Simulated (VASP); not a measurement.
# LaCoPO with PBE + D3(BJ) + U: from relaxation to properties, part 4 of 8

What structure and properties does PBE + D3(BJ) + U give LaCoPO, and how near are they to the measured ones? The start is a computed cell from the Materials Project.

VASP 6.6.1; PBE with D3(BJ), DFT+U (Co d 3 eV), spin-polarised from a ferromagnetic start; plane waves and PAW (La, Co, P, O).

Still holding for the runs below: The magnetic state follows from one typed start and may not be the lowest. The k-mesh is coarse for a metal.

So far, moment of the cell, from the last line of the log (μB): step 2 (full relaxation (PBE + D3(BJ) + U)) 1.36; step 3 (second relaxation) 1.36. The relaxed cell has a = 3.960, c = 8.087 Å (conventional setting).

### Step 4. Density, ELF and potential (PBE + D3(BJ) + U)

The relaxed cell gets a fresh self-consistent run, on a basis set for its own volume, to fix the density and to check the remaining stress.

The input, INCAR:

```
SYSTEM = LaCoPO
PREC = Accurate
ENCUT = 520
EDIFF = 1E-06
NELM = 150
ISMEAR = 0
SIGMA = 0.05
LREAL = .FALSE.
ALGO = Normal
GGA = PE
IVDW = 12
NBANDS = 46
ISPIN = 2
MAGMOM = 0 0 2 2 0 0 0 0
LDAU = .TRUE.
LDAUTYPE = 2
LDAUL = -1 2 -1 -1
LDAUU = 0 3 0 0
LDAUJ = 0 0 0 0
LDAUPRINT = 1
LASPH = .TRUE.
LMAXMIX = 6
AMIX = 0.2
BMIX = 1E-04
AMIX_MAG = 0.8
BMIX_MAG = 1E-04
LORBIT = 11
LWAVE = .FALSE.
LCHARG = .TRUE.
ISIF = 2
LELF = .TRUE.
LVHAR = .TRUE.
```

The input, POSCAR:

```
LaCoPO
1.0
    3.9602040739      0.0000000000      0.0000000000
    0.0000000000      3.9602040739      0.0000000000
    0.0000000000      0.0000000000      8.0870311292
La Co P O
2 2 2 2
Direct
    0.0000000000      0.5000000000      0.8445631457
    0.5000000000      0.0000000000      0.1554368543
    0.5000000000      0.5000000000      0.5000000000
    0.0000000000      0.0000000000      0.5000000000
    0.5000000000      0.0000000000      0.6201900875
    0.0000000000      0.5000000000      0.3798099125
    0.0000000000      0.0000000000      0.0000000000
    0.5000000000      0.5000000000      0.0000000000
```

The input, KPOINTS:

```
Automatic mesh
0
Gamma
5 5 3
0 0 0
```

Potentials, in the order of the species: La, Co, P and O (PBE family, release 64).

Run with:

```
$ mpirun -np 4 vasp_std
```

Output:

```text
[banner, memory and clock lines left out]
running    4 mpi-ranks, on    1 nodes
 distrk:  each k-point on    4 cores,    1 groups
 distr:  one band on    1 cores,    4 groups

 POSCAR found type information on POSCAR LaCoP O
 POSCAR found :  4 types and       8 ions
 LDA part: xc-table for (Slater+PW92), standard interpolation
|                                                                             |
|           W    W    AA    RRRRR   N    N  II  N    N   GGGG   !!!           |
|           W    W   A  A   R    R  NN   N  II  NN   N  G    G  !!!           |
|           W    W  A    A  R    R  N N  N  II  N N  N  G       !!!           |
|           W WW W  AAAAAA  RRRRR   N  N N  II  N  N N  G  GGG   !            |
|           WW  WW  A    A  R   R   N   NN  II  N   NN  G    G                |
|           W    W  A    A  R    R  N    N  II  N    N   GGGG   !!!           |
|                                                                             |
|     The number of bands has been changed from the values supplied in        |
|     The orbitals not found in the WAVECAR file will be initialized with     |
|     random numbers, which is usually adequate. For correlated               |
|     calculations, however, you should redo the groundstate calculation.     |
|     I found NBANDS = 46. Now, NBANDS = 48.                                  |
|                                                                             |

 POSCAR, INCAR and KPOINTS ok, starting setup
 FFT: planning ... GRIDC
 FFT: planning ... GRID_SOFT
 FFT: planning ... GRID
 WAVECAR not read
 entering main loop
       N       E                     dE             d eps       ncg     rms          rms(c)
DAV:   1     0.652217909838E+03    0.65222E+03   -0.22832E+04  2440   0.190E+03
DAV:   2     0.108952199129E+03   -0.54327E+03   -0.47141E+03  2528   0.357E+02
DAV:   3    -0.440072852652E+02   -0.15296E+03   -0.14047E+03  3032   0.189E+02
DAV:   4    -0.625093676863E+02   -0.18502E+02   -0.17580E+02  3984   0.702E+01
DAV:   5    -0.637743627689E+02   -0.12650E+01   -0.12438E+01  4144   0.191E+01    0.282E+01
DAV:   6    -0.618207744860E+02    0.19536E+01   -0.13822E+02  4080   0.803E+01    0.323E+01
DAV:   7    -0.545941183735E+02    0.72267E+01   -0.43230E+01  3848   0.604E+01    0.109E+01
DAV:   8    -0.553759209872E+02   -0.78180E+00   -0.15875E+01  4104   0.192E+01    0.813E+00
DAV:   9    -0.553373378371E+02    0.38583E-01   -0.15139E+00  4200   0.854E+00    0.493E+00
DAV:  10    -0.552966237128E+02    0.40714E-01   -0.66627E-01  4200   0.645E+00    0.249E+00
DAV:  11    -0.552928125342E+02    0.38112E-02   -0.15174E-01  3944   0.290E+00    0.998E-01
DAV:  12    -0.552999817850E+02   -0.71693E-02   -0.25478E-02  3776   0.127E+00    0.400E-01
DAV:  13    -0.553009304509E+02   -0.94867E-03   -0.10223E-02  4016   0.625E-01    0.213E-01
DAV:  14    -0.553011768420E+02   -0.24639E-03   -0.23465E-03  3960   0.334E-01    0.139E-01
DAV:  15    -0.553013228991E+02   -0.14606E-03   -0.38866E-04  4136   0.130E-01    0.861E-02
DAV:  16    -0.553014173566E+02   -0.94457E-04   -0.13429E-04  4152   0.741E-02    0.428E-02
DAV:  17    -0.553014429515E+02   -0.25595E-04   -0.50743E-05  3808   0.450E-02    0.137E-02
DAV:  18    -0.553014481238E+02   -0.51722E-05   -0.12123E-05  3800   0.259E-02    0.743E-03
DAV:  19    -0.553014488291E+02   -0.70537E-06   -0.34213E-06  2552   0.111E-02
   1 F= -.58202324E+02 E0= -.58201860E+02  d E =-.927710E-03  mag=     1.3603
```

Run time: 46 s. Hardware: 4 MPI ranks of Intel Xeon Platinum 8559C (Emerald Rapids), shared host; peak memory 0.77 GiB.

OUTCAR, selected parts (step 4):

```text
 Found     12 irreducible k-points:

   k-points           NKPTS =     12   k-points in BZ     NKDIM =     12   number of bands    NBANDS=     48

   NELECT =      62.0000    total number of electrons

atom =   3  type =  2  l = 2

 onsite density matrix

spin component  1

  0.9228 -0.0000  0.0000 -0.0000 -0.0000
 -0.0000  0.8262 -0.0000  0.0000  0.0000
  0.0000 -0.0000  0.8535  0.0000 -0.0000
 -0.0000  0.0000  0.0000  0.8262  0.0000
 -0.0000  0.0000 -0.0000  0.0000  0.7582

spin component  2

  0.3619 -0.0000  0.0000  0.0000  0.0000
 -0.0000  0.7926  0.0000  0.0000 -0.0000
  0.0000  0.0000  0.7602 -0.0000 -0.0000
  0.0000  0.0000 -0.0000  0.7926  0.0000
  0.0000 -0.0000 -0.0000  0.0000  0.7493

 occupancies and eigenvectors

  o =  0.3619  v =  0.0000  0.0000  0.0000  0.0000  0.0000  1.0000  0.0000  0.0000  0.0000  0.0000      0.0000  0.0000  0.0000  0.0000  0.0000  0.0000  0.0000  0.0000  0.0000  0.0000
  o =  0.7493  v =  0.0000  0.0000  0.0000  0.0000  0.0000  0.0000 -0.0000  0.0000  0.0000  1.0000      0.0000  0.0000  0.0000  0.0000  0.0000  0.0000  0.0000  0.0000  0.0000  0.0000
  o =  0.7582  v =  0.0000  0.0000  0.0000 -0.0000 -1.0000  0.0000  0.0000  0.0000  0.0000  0.0000      0.0000  0.0000  0.0000  0.0000  0.0000  0.0000  0.0000  0.0000  0.0000  0.0000
  o =  0.7602  v =  0.0000  0.0000  0.0000  0.0000  0.0000  0.0000  0.0000 -1.0000  0.0000  0.0000      0.0000  0.0000  0.0000  0.0000  0.0000  0.0000  0.0000  0.0000  0.0000  0.0000
  o =  0.7926  v =  0.0000  0.0000  0.0000  0.0000  0.0000  0.0000 -0.9730 -0.0000  0.2308 -0.0000      0.0000  0.0000  0.0000  0.0000  0.0000  0.0000  0.0000  0.0000  0.0000  0.0000
  o =  0.7926  v =  0.0000  0.0000  0.0000  0.0000  0.0000  0.0000  0.2308  0.0000  0.9730  0.0000      0.0000  0.0000  0.0000  0.0000  0.0000  0.0000  0.0000  0.0000  0.0000  0.0000
  o =  0.8262  v =  0.0000  0.6288 -0.0000 -0.7775  0.0000  0.0000  0.0000  0.0000  0.0000  0.0000      0.0000  0.0000  0.0000  0.0000  0.0000  0.0000  0.0000  0.0000  0.0000  0.0000
  o =  0.8262  v =  0.0000  0.7775  0.0000  0.6288  0.0000  0.0000  0.0000  0.0000  0.0000  0.0000      0.0000  0.0000  0.0000  0.0000  0.0000  0.0000  0.0000  0.0000  0.0000  0.0000
  o =  0.8535  v =  0.0000  0.0000 -1.0000  0.0000 -0.0000  0.0000  0.0000  0.0000  0.0000  0.0000      0.0000  0.0000  0.0000  0.0000  0.0000  0.0000  0.0000  0.0000  0.0000  0.0000
  o =  0.9228  v =  1.0000  0.0000  0.0000  0.0000  0.0000  0.0000  0.0000  0.0000  0.0000  0.0000      0.0000  0.0000  0.0000  0.0000  0.0000  0.0000  0.0000  0.0000  0.0000  0.0000

atom =   4  type =  2  l = 2

 onsite density matrix

spin component  1

  0.9228  0.0000  0.0000 -0.0000 -0.0000
  0.0000  0.8262 -0.0000  0.0000 -0.0000
  0.0000 -0.0000  0.8535  0.0000 -0.0000
 -0.0000  0.0000  0.0000  0.8262  0.0000
 -0.0000 -0.0000 -0.0000  0.0000  0.7582

spin component  2

  0.3619 -0.0000  0.0000  0.0000  0.0000
 -0.0000  0.7926 -0.0000  0.0000  0.0000
  0.0000 -0.0000  0.7602 -0.0000 -0.0000
  0.0000  0.0000 -0.0000  0.7926  0.0000
  0.0000  0.0000 -0.0000  0.0000  0.7493

 occupancies and eigenvectors

  o =  0.3619  v =  0.0000  0.0000  0.0000  0.0000  0.0000  1.0000  0.0000  0.0000  0.0000  0.0000      0.0000  0.0000  0.0000  0.0000  0.0000  0.0000  0.0000  0.0000  0.0000  0.0000
  o =  0.7493  v =  0.0000  0.0000  0.0000  0.0000  0.0000  0.0000 -0.0000  0.0000  0.0000  1.0000      0.0000  0.0000  0.0000  0.0000  0.0000  0.0000  0.0000  0.0000  0.0000  0.0000
  o =  0.7582  v =  0.0000  0.0000 -0.0000 -0.0000 -1.0000  0.0000  0.0000  0.0000  0.0000  0.0000      0.0000  0.0000  0.0000  0.0000  0.0000  0.0000  0.0000  0.0000  0.0000  0.0000
  o =  0.7602  v =  0.0000  0.0000  0.0000  0.0000  0.0000  0.0000 -0.0000 -1.0000 -0.0000  0.0000      0.0000  0.0000  0.0000  0.0000  0.0000  0.0000  0.0000  0.0000  0.0000  0.0000
  o =  0.7926  v =  0.0000  0.0000  0.0000  0.0000  0.0000  0.0000 -0.9804  0.0000  0.1968 -0.0000      0.0000  0.0000  0.0000  0.0000  0.0000  0.0000  0.0000  0.0000  0.0000  0.0000
  o =  0.7926  v =  0.0000  0.0000  0.0000  0.0000  0.0000  0.0000  0.1968 -0.0000  0.9804 -0.0000      0.0000  0.0000  0.0000  0.0000  0.0000  0.0000  0.0000  0.0000  0.0000  0.0000
  o =  0.8262  v =  0.0000 -0.0001 -0.0000  1.0000 -0.0000  0.0000  0.0000  0.0000  0.0000  0.0000      0.0000  0.0000  0.0000  0.0000  0.0000  0.0000  0.0000  0.0000  0.0000  0.0000
  o =  0.8262  v =  0.0000 -1.0000  0.0000 -0.0001 -0.0000  0.0000  0.0000  0.0000  0.0000  0.0000      0.0000  0.0000  0.0000  0.0000  0.0000  0.0000  0.0000  0.0000  0.0000  0.0000
  o =  0.8535  v =  0.0000  0.0000  1.0000  0.0000 -0.0000  0.0000  0.0000  0.0000  0.0000  0.0000      0.0000  0.0000  0.0000  0.0000  0.0000  0.0000  0.0000  0.0000  0.0000  0.0000
  o =  0.9228  v =  1.0000  0.0000  0.0000  0.0000  0.0000  0.0000  0.0000  0.0000  0.0000  0.0000      0.0000  0.0000  0.0000  0.0000  0.0000  0.0000  0.0000  0.0000  0.0000  0.0000

 E-fermi :   8.7762

 spin component 1
 k-point     1 :       0.0000    0.0000    0.0000
  band No.  band energies     occupation
    ...
     27       6.7243      1.00000
     28       6.8572      1.00000
     29       7.5907      1.00000
     30       7.5907      1.00000
     31       7.9396      1.00000
     32      10.4532      0.00000
     33      10.5839      0.00000
     34      10.9223      0.00000
     35      10.9223      0.00000
     36      11.0323      0.00000
    ...

 k-point     2 :       0.2000    0.0000    0.0000
  band No.  band energies     occupation
    ...
     27       6.6478      1.00000
     28       6.6829      1.00000
     29       7.0939      1.00000
     30       7.9514      1.00000
     31       7.9595      1.00000
     32       9.7442      0.00000
     33      10.4359      0.00000
     34      10.4989      0.00000
     35      10.9071      0.00000
     36      11.4914      0.00000
    ...

 k-point     3 :       0.4000    0.0000    0.0000
  band No.  band energies     occupation
    ...
     27       6.3584      1.00000
     28       6.4180      1.00000
     29       7.0608      1.00000
     30       7.5536      1.00000
     31       8.7588      0.68882
     32       9.4104      0.00000
     33       9.6482      0.00000
     34       9.8641      0.00000
     35      11.2558      0.00000
     36      11.4020      0.00000
    ...

 k-point     4 :       0.2000    0.2000    0.0000
  band No.  band energies     occupation
    ...
     27       6.5820      1.00000
     28       6.7654      1.00000
     29       6.9554      1.00000
     30       7.4866      1.00000
     31       7.8706      1.00000
     32       9.4225      0.00000
     33       9.4341      0.00000
     34       9.9257      0.00000
     35      11.4871      0.00000
     36      11.6499      0.00000
    ...

 Edisp (eV)   -2.90087

  Total       0.02118     0.02118    -0.03339     0.00000    -0.00000     0.00000
  in kB       0.26753     0.26753    -0.42179     0.00000    -0.00000     0.00000
  external pressure =        0.04 kB  Pullay stress =        0.00 kB

 POSITION                                       TOTAL-FORCE (eV/Angst)
 -----------------------------------------------------------------------------------
      0.00000      1.98010      6.83001         0.000000      0.000000     -0.001388
      1.98010      0.00000      1.25702         0.000000      0.000000      0.001388
      1.98010      1.98010      4.04352         0.000000      0.000000      0.000000
      0.00000      0.00000      4.04352         0.000000     -0.000000      0.000000
      1.98010      0.00000      5.01550         0.000000     -0.000000     -0.003625
      0.00000      1.98010      3.07153         0.000000     -0.000000      0.003625
      0.00000      0.00000      0.00000         0.000000     -0.000000      0.000000
      1.98010      1.98010      0.00000         0.000000      0.000000      0.000000
 -----------------------------------------------------------------------------------
    total drift:                                0.000000      0.000000      0.000000

  FREE ENERGIE OF THE ION-ELECTRON SYSTEM (eV)
  ---------------------------------------------------
  free  energy   TOTEN  =       -58.2023238101 eV

  energy  without entropy=      -58.2013960998  energy(sigma->0) =      -58.20185995

 total charge
# of ion       s       p       d       f       tot
--------------------------------------------------
    1        2.022   5.684   0.700   0.249   8.655
    2        2.022   5.684   0.700   0.249   8.655
    3        0.458   0.542   7.606   0.000   8.607
    4        0.458   0.542   7.606   0.000   8.607
    5        1.033   1.468   0.000   0.000   2.502
    6        1.033   1.468   0.000   0.000   2.502
    7        1.573   3.478   0.000   0.000   5.050
    8        1.573   3.478   0.000   0.000   5.050
--------------------------------------------------
tot         10.171  22.346  16.612   0.498  49.626

[... 9 parts as in an earlier step ...]

[... 9 further parts left out ...]
```

With spin, VASP writes an ELF for each channel.

Numbers from this step:

```yaml
scf_cycles: 19
bands: 48
pressure: 0.003776 GPa
```

Valence electrons inside each PAW sphere by angular momentum. Sphere charges, by row:

```tsv
atom	s (e)	p (e)	d (e)	f (e)	tot (e)
La1	2.022	5.684	0.7	0.249	8.655
La2	2.022	5.684	0.7	0.249	8.655
Co3	0.458	0.542	7.606	0	8.607
Co4	0.458	0.542	7.606	0	8.607
P5	1.033	1.468	0	0	2.502
P6	1.033	1.468	0	0	2.502
O7	1.573	3.478	0	0	5.05
O8	1.573	3.478	0	0	5.05
```

Spin density in the ac plane at fractional y = 0.000, with atoms of La and Co and P and O within 0.2 Å of it.

Values in units of 1e-1 e/Å³, 24 rows by 14 columns, each cell a mean:
```
 0.0  0.0  0.0  0.0  0.0  0.0  0.0  0.0  0.0  0.0  0.0  0.0  0.0  0.0
 0.0  0.0  0.0  0.0  0.0  0.0  0.0  0.0  0.0  0.0  0.0  0.0  0.0  0.0
 0.0  0.0  0.0  0.0  0.0  0.0  0.0  0.0  0.0  0.0  0.0  0.0  0.0  0.0
 0.0  0.0  0.0  0.0  0.0  0.0  0.0  0.0  0.0  0.0  0.0  0.0  0.0  0.0
 0.0  0.0  0.0  0.0  0.0  0.0  0.0  0.0  0.0  0.0  0.0  0.0  0.0  0.0
 0.0  0.0  0.0  0.0  0.0  0.0  0.0  0.0  0.0  0.0  0.0  0.0  0.0  0.0
 0.0  0.0  0.0  0.0  0.0  0.0  0.0 -0.1  0.0  0.0  0.0  0.0  0.0  0.0
 0.0  0.0  0.0  0.0  0.0  0.0  0.0  0.0  0.0  0.0  0.0  0.0  0.0  0.0
 0.0  0.0  0.0  0.0  0.0  0.0  0.0  0.0  0.0  0.0  0.0  0.0  0.0  0.0
 0.6  0.3  0.0  0.0  0.0  0.0  0.0  0.0  0.0  0.0  0.0  0.0  0.1  0.4
 4.3  2.8  0.6  0.0  0.0 -0.1 -0.1 -0.1 -0.1  0.0  0.0  0.1  1.1  3.3
 9.7  6.8  1.8  0.1  0.0  0.0 -0.1 -0.1 -0.1  0.0  0.0  0.3  3.2  7.9
 7.0  4.8  1.1  0.1  0.0  0.0  0.0  0.0  0.0  0.0  0.0  0.2  2.1  5.6
 1.6  0.9  0.1  0.0  0.0  0.0  0.0  0.0  0.0  0.0  0.0  0.0  0.3  1.1
 0.1  0.0  0.0  0.0  0.0  0.0  0.0  0.0  0.0  0.0  0.0  0.0  0.0  0.1
 0.0  0.0  0.0  0.0  0.0  0.0  0.0  0.0  0.0  0.0  0.0  0.0  0.0  0.0
 0.0  0.0  0.0  0.0  0.0  0.0  0.0  0.0  0.0  0.0  0.0  0.0  0.0  0.0
 0.0  0.0  0.0  0.0  0.0  0.0  0.0  0.0  0.0  0.0  0.0  0.0  0.0  0.0
 0.0  0.0  0.0  0.0  0.0  0.0  0.0  0.0  0.0  0.0  0.0  0.0  0.0  0.0
 0.0  0.0  0.0  0.0  0.0  0.0  0.0  0.0  0.0  0.0  0.0  0.0  0.0  0.0
 0.0  0.0  0.0  0.0  0.0  0.0  0.0  0.0  0.0  0.0  0.0  0.0  0.0  0.0
 0.0  0.0  0.0  0.0  0.0  0.0  0.0  0.0  0.0  0.0  0.0  0.0  0.0  0.0
 0.0  0.0  0.0  0.0  0.0  0.0  0.0  0.0  0.0  0.0  0.0  0.0  0.0  0.0
-0.1  0.0  0.0  0.0  0.0  0.0  0.0  0.0  0.0  0.0  0.0  0.0  0.0  0.0
```
Columns run along a (4.0 Å), rows up along c (8.1 Å). Atoms in or near the plane, at fractional coordinates: La at (0.50, 0.16), Co at (0.00, 0.50), P at (0.50, 0.62), O at (0.00, 0.00).

ELF of up spins in the ac plane at fractional y = 0.000, with atoms of La and Co and P and O within 0.2 Å of it. It is the smooth field of the valence electrons, not physical close to the nuclei.

Values, 24 rows by 14 columns, each cell a mean:
```
0.62 0.75 0.81 0.63 0.25 0.06 0.05 0.06 0.05 0.09 0.36 0.71 0.82 0.72
0.80 0.80 0.73 0.52 0.22 0.05 0.02 0.02 0.03 0.08 0.30 0.60 0.77 0.80
0.64 0.59 0.46 0.26 0.10 0.04 0.04 0.04 0.04 0.06 0.14 0.32 0.51 0.61
0.23 0.19 0.12 0.07 0.07 0.12 0.19 0.22 0.18 0.10 0.07 0.08 0.15 0.21
0.06 0.06 0.07 0.13 0.28 0.50 0.63 0.67 0.61 0.43 0.23 0.10 0.06 0.06
0.06 0.08 0.17 0.37 0.62 0.79 0.86 0.87 0.85 0.75 0.56 0.31 0.13 0.07
0.15 0.19 0.36 0.61 0.79 0.86 0.88 0.89 0.88 0.85 0.75 0.54 0.29 0.18
0.23 0.27 0.45 0.68 0.80 0.79 0.72 0.67 0.74 0.80 0.78 0.61 0.37 0.25
0.22 0.24 0.38 0.65 0.77 0.66 0.39 0.26 0.46 0.73 0.76 0.57 0.31 0.23
0.16 0.20 0.31 0.55 0.75 0.66 0.37 0.22 0.44 0.73 0.72 0.47 0.26 0.18
0.02 0.05 0.19 0.41 0.66 0.72 0.60 0.52 0.63 0.73 0.60 0.34 0.13 0.04
0.01 0.01 0.09 0.25 0.46 0.64 0.64 0.62 0.64 0.60 0.39 0.21 0.04 0.00
0.01 0.01 0.08 0.18 0.29 0.44 0.48 0.49 0.48 0.40 0.25 0.15 0.05 0.01
0.09 0.11 0.16 0.17 0.21 0.25 0.25 0.25 0.25 0.24 0.19 0.17 0.14 0.10
0.21 0.21 0.19 0.18 0.16 0.11 0.09 0.08 0.09 0.13 0.17 0.19 0.20 0.21
0.22 0.21 0.18 0.13 0.09 0.09 0.10 0.11 0.10 0.08 0.10 0.15 0.20 0.21
0.19 0.16 0.11 0.09 0.17 0.35 0.47 0.51 0.45 0.29 0.14 0.09 0.12 0.17
0.08 0.07 0.08 0.26 0.60 0.80 0.83 0.83 0.83 0.76 0.50 0.18 0.06 0.07
0.04 0.04 0.14 0.52 0.82 0.86 0.77 0.71 0.80 0.86 0.77 0.39 0.07 0.04
0.11 0.08 0.17 0.60 0.85 0.80 0.55 0.37 0.63 0.85 0.82 0.46 0.10 0.08
0.45 0.30 0.18 0.48 0.81 0.81 0.61 0.47 0.67 0.84 0.75 0.35 0.18 0.35
0.78 0.70 0.40 0.30 0.64 0.85 0.85 0.84 0.86 0.81 0.53 0.28 0.51 0.73
0.73 0.79 0.69 0.35 0.34 0.67 0.84 0.87 0.82 0.56 0.28 0.44 0.77 0.78
0.43 0.68 0.80 0.54 0.20 0.24 0.45 0.53 0.40 0.19 0.26 0.66 0.80 0.62
```
Columns run along a (4.0 Å), rows up along c (8.1 Å). Atoms in or near the plane, at fractional coordinates: La at (0.50, 0.16), Co at (0.00, 0.50), P at (0.50, 0.62), O at (0.00, 0.00).

Electrostatic potential energy in the ac plane at fractional y = 0.000, with atoms of La and Co and P and O within 0.2 Å of it. With pseudopotentials it is smooth inside the atoms' cores, unlike the true potential.

Values in eV, 24 rows by 14 columns, each cell a mean:
```
-51 -42 -10   1   1   0  -1  -1  -1   0   1   0 -20 -46
-19 -10   0   2   3   2   2   2   2   2   3   2  -2 -13
  1   1   2   3   3   3   3   3   3   3   3   3   2   1
  2   2   2   2   3   3   3   3   3   3   3   2   2   2
  1   1   2   2   2   2   2   2   2   2   2   2   2   1
  2   2   2   2   1   0  -2  -2  -2   0   1   2   2   2
  2   2   2   1  -2  -9 -18 -22 -16  -6  -1   1   2   2
  2   2   1  -2 -10 -39 -65 -73 -60 -28  -7  -1   1   2
 -2  -2  -1  -4 -19 -61 -87 -93 -83 -47 -12  -3  -1  -2
-18 -13  -7  -6 -18 -57 -83 -90 -79 -43 -12  -5  -8 -15
-73 -54 -21  -8  -9 -26 -48 -56 -43 -18  -7 -10 -31 -60
-94 -82 -36 -10  -4  -6 -10 -13  -9  -5  -5 -14 -52 -88
-88 -70 -29  -8  -1   0   0  -1   0   0  -2 -11 -42 -77
-38 -26 -11  -3   1   2   2   2   2   2   0  -5 -15 -30
 -6  -4  -1   0   1   1   1   1   1   1   1   0  -2  -5
  1   1   1   1   0  -1  -2  -2  -2  -1   0   1   1   1
  2   2   1  -1  -3  -7  -9 -10  -9  -6  -2   0   1   2
  2   1  -1  -5 -11 -24 -36 -41 -33 -19  -9  -3   0   1
  1   0  -3 -10 -26 -57 -79 -85 -75 -46 -20  -7  -2   1
  1   0  -4 -14 -40 -81 -94 -95 -94 -68 -30 -10  -2   1
  1   0  -4 -13 -40 -81 -95 -95 -95 -69 -30 -10  -2   1
 -6  -3  -3  -8 -24 -54 -76 -84 -72 -43 -18  -6  -2  -4
-42 -30  -7  -4 -10 -22 -34 -38 -31 -17  -8  -4 -13 -35
-48 -50 -17  -1  -2  -6  -9 -10  -8  -5  -2  -3 -29 -51
```
Columns run along a (4.0 Å; values clipped at the 3rd and 97th percentile), rows up along c (8.1 Å). Atoms in or near the plane, at fractional coordinates: La at (0.50, 0.16), Co at (0.00, 0.50), P at (0.50, 0.62), O at (0.00, 0.00).

In this run the pressure is 0.00 GPa, small enough to go on.

(Part 4 of 8 ends here.)

[Lines on the potential files, build, host, timing and source positions are cut from VASP's logs without a mark.]

[Logs are printed without paths, hosts, clocks, repeated set-up lines and the standing remarks that a program may print on its own settings, such as how far it seeks lower states.]

[Hosts, paths, dates, database ids (printed as entryN), source tags and the programs' standing remarks are cut or masked in the printed files.]

[A measured line is paired with the nearest computed mode of its activity, which favours agreement.]

[In band tables of VASP the shares of atoms and orbitals are scaled to a sum of 1 inside the atoms' spheres.]
